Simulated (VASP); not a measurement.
Write the native input for VASP 6.6.1 that does the following.

| Quantity | Value |
| --- | --- |
| Task | single point |
| Functional | PBEsol |
| Dispersion | D3(BJ) |
| Potentials or basis | VASP PAW PBE potentials, release 64 (S, W_sv, Mo_sv, Se) |
| Cutoff | 520 eV |
| k mesh | 12 × 12 × 1 |
| Occupations | gaussian, width 0.04 eV |
| Spin | no spin polarisation |
| Dipole correction | yes |
| Further INCAR settings | ALGO = Fast; EDIFF = 1e-06; NBANDS = 35 |

The structure of MoWSeS3 (an interface model) lies in POSCAR:

```
MoWSeS3
1.0
    3.1496203250      0.0000000000      0.0000000000
   -1.5748101625      2.7276512137      0.0000000000
    0.0000000000      0.0000000000     24.5400000000
S W Mo Se
3 1 1 1
Direct
    0.6666666667      0.3333333333      0.3023210487
    0.6666666667      0.3333333333      0.4295730822
    0.6666666667      0.3333333333      0.5668357586
    0.3333333333      0.6666666667      0.3660020432
    0.3333333333      0.6666666667      0.6294553502
    0.6666666667      0.3333333333      0.6992927498
```

The cell was built by a generator and needn't be a form met in nature.

These files were run (other wordings do the same):

INCAR

```
SYSTEM = MoWSeS3
ALGO = Fast
DIPOL = 0.5 0.5 0.499
EDIFF = 1E-6
ENCUT = 520
GGA = PS
IDIPOL = 3
ISIF = 2
ISMEAR = 0
IVDW = 12
LASPH = .True.
LCHARG = .False.
LDIPOL = .True.
LREAL = .False.
LWAVE = .False.
NBANDS = 35
NELM = 100
PREC = Accurate
SIGMA = 0.04
```

KPOINTS

```
k-points
0
Gamma
  12 12 1
  0 0 0
```

Potentials or basis: VASP PAW PBE potentials, release 64 (S, W_sv, Mo_sv, Se).

The run is started by

```bash
$ cat potpaw_PBE.64/S/POTCAR potpaw_PBE.64/W_sv/POTCAR potpaw_PBE.64/Mo_sv/POTCAR potpaw_PBE.64/Se/POTCAR > POTCAR
$ mpirun -np 1 vasp_std > vasp.out
```

Results of the run:

```json
{
  "Largest force": "0.049 eV/Å",
  "Band gap on the k mesh": "1.20 eV, indirect (least direct gap 1.69 eV)",
  "Dispersion energy per atom": "-0.317 eV"
}
```

Caveat: the PAW data sets were made with another functional, which shifts forces and pressure a little; spin-orbit coupling is left out, which moves the levels of the heavy elements.

Wall time 6.1 min on 1 thread of AMD EPYC 7R43 64-Core Processor (Zen 3), with other jobs on the host, peak memory 0.4 GiB.
